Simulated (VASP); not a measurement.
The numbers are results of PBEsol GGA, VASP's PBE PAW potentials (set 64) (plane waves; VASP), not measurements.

The input files of a VASP run:

POSCAR:
```
CdS
1
    2.0629527340    -3.5731387790     0.0000000000
    2.0629527340     3.5731387790    -0.0000000000
    0.0000000000     0.0000000000     6.7034207672
Cd S
2 2
Direct
  0.6666670000   0.3333330000   0.4477276599
  0.3333330000   0.6666670000  -0.0522723401
  0.6666670000   0.3333330000   0.9292723401
  0.3333330000   0.6666670000   0.4292723401
```

INCAR:
```
# general
SYSTEM   = CdS
PREC     = Accurate
ENCUT    = 400   # plane-wave cut-off (eV)
LREAL    = .FALSE.
LASPH    = .TRUE.   # aspherical one-centre terms

# electronic loop
EDIFF    = 1E-7
NELM     = 100   # most electronic steps
ALGO     = Normal
LMAXMIX  = 4

# smearing
ISMEAR   = 0
SIGMA    = 0.01

# functional
GGA      = PS

# ions
ISIF     = 2

# output
LWAVE    = .FALSE.
LCHARG   = .FALSE.

# other
LCALCPOL = .TRUE.
DIPOL    = 0.123 0.137 0.151
```

File KPOINTS:
```
kpoints
0
gamma
  7 7 4
0 0 0
```

POTCAR, in this order: Cd S (PBE.64 set). Program: vasp_std.

What VASP printed:

File OSZICAR:
```
       N       E                     dE             d eps       ncg     rms          rms(c)
DAV:   1     0.215663392360E+03    0.21566E+03   -0.15571E+04  1056   0.123E+03
DAV:   2    -0.285031491996E+01   -0.21851E+03   -0.21457E+03  1202   0.331E+02
DAV:   3    -0.139457306931E+02   -0.11095E+02   -0.11063E+02  1242   0.767E+01
DAV:   4    -0.140610172298E+02   -0.11529E+00   -0.11524E+00  1234   0.770E+00
DAV:   5    -0.140631281966E+02   -0.21110E-02   -0.21108E-02  1284   0.100E+00    0.132E+01
DAV:   6    -0.129344295338E+02    0.11287E+01   -0.28898E+00  1458   0.198E+01    0.100E+01
DAV:   7    -0.129064657832E+02    0.27964E-01   -0.10513E+00  1230   0.620E+00    0.401E+00
DAV:   8    -0.128945822660E+02    0.11884E-01   -0.18034E-01  1232   0.482E+00    0.682E-01
DAV:   9    -0.128927348904E+02    0.18474E-02   -0.25557E-02  1200   0.224E+00    0.171E-01
DAV:  10    -0.128927887541E+02   -0.53864E-04   -0.12652E-03  1242   0.364E-01    0.976E-02
DAV:  11    -0.128929027407E+02   -0.11399E-03   -0.59704E-04  1330   0.230E-01    0.879E-02
DAV:  12    -0.128929028161E+02   -0.75473E-07   -0.83211E-05  1254   0.864E-02    0.293E-02
DAV:  13    -0.128929031429E+02   -0.32676E-06   -0.33974E-06  1176   0.134E-02    0.292E-02
DAV:  14    -0.128929053950E+02   -0.22521E-05   -0.82553E-06  1178   0.156E-02    0.201E-02
DAV:  15    -0.128929082548E+02   -0.28598E-05   -0.17852E-05  1304   0.450E-02    0.272E-02
DAV:  16    -0.128929063961E+02    0.18587E-05   -0.24634E-06  1186   0.140E-02    0.179E-02
DAV:  17    -0.128929054700E+02    0.92613E-06   -0.11766E-06  1214   0.643E-03    0.123E-02
DAV:  18    -0.128929047694E+02    0.70060E-06   -0.14619E-06  1222   0.639E-03    0.193E-03
DAV:  19    -0.128929046591E+02    0.11026E-06   -0.30905E-07  1014   0.295E-03    0.294E-03
DAV:  20    -0.128929047269E+02   -0.67812E-07   -0.60265E-08   582   0.143E-03
   1 F= -.12892905E+02 E0= -.12892905E+02  d E =-.406733E-38
```

File OUTCAR:
```
------------------------ aborting loop because EDIFF is reached ----------------------------------------
  FORCE on cell =-STRESS in cart. coord.  units (eV):
  Direction    XX          YY          ZZ          XY          YZ          ZX
  --------------------------------------------------------------------------------------
  Total        4.5540058      4.5540054     -1.9713606      0.0000000      0.0000000     -0.0000000
  in kB       73.8309612     73.8309542    -31.9603122      0.0000000      0.0000000     -0.0000000
  external PRESSURE =      38.5672010 kB  Pullay stress =       0.0000000 kB
  volume of cell :       98.82
      direct lattice vectors                 reciprocal lattice vectors
     2.062952734 -3.573138779  0.000000000     0.242371040 -0.139932992  0.000000000
     2.062952734  3.573138779  0.000000000     0.242371040  0.139932992  0.000000000
     0.000000000  0.000000000  6.703420767     0.000000000  0.000000000  0.149177567
 POSITION                                       TOTAL-FORCE (eV/Angst)
 -----------------------------------------------------------------------------------
      2.06295     -1.19105      3.00131         0.000000     -0.000000      0.272316
      2.06295      1.19105      6.35302         0.000000      0.000000      0.272316
      2.06295     -1.19105      6.22930         0.000000     -0.000000     -0.272316
      2.06295      1.19105      2.87759        -0.000000      0.000000     -0.272316
 -----------------------------------------------------------------------------------
    total drift:                               -0.000000      0.001380      0.000069
  FREE ENERGIE OF THE ION-ELECTRON SYSTEM (eV)
  ---------------------------------------------------
  free  energy   TOTEN  =       -12.8929047269 eV

  energy  without entropy=      -12.8929047269  energy(sigma->0) =      -12.89290473

            Ionic dipole moment: p[ion]=(   -19.30924    -1.80086     9.79190 ) |e| Angst

 Total electronic dipole moment: p[elc]=(    -0.00001     0.00001    -5.56264 ) |e| Angst
```
(Selected blocks of OUTCAR.)

The compound is CdS in the wurtzite structure. It was relaxed first.
